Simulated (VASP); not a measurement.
```
ZrN
1.0
    0.00000     2.34331     2.34331
    2.34331     0.00000     2.34331
    2.34331     2.34331     0.00000
Zr N
1 1
Direct
  0.00000   0.00000   0.00000
  0.50000   0.50000   0.50000
```

Method: optB88-vdW, VASP's PBE PAW potentials (set 64) (plane waves; VASP 6.6.1). Settings: 520 eV cut-off, 14×14×14 Γ-centred mesh, first-order Methfessel-Paxton smearing of 0.10 eV, potentials Zr_sv N.

Task: Give the stress tensor in GPa (positive for a compressed cell).

Result: 
```
-12.93    0.00    0.00
  0.00  -12.93    0.00
  0.00    0.00  -12.93
```
The pressure is its mean diagonal, -12.93 GPa.

The compound is ZrN in the rock salt structure. This cell is one point of a volume scan, at 1.06 of the reference volume. The electron count is odd and the run is not spin-polarised, which forces a metal.
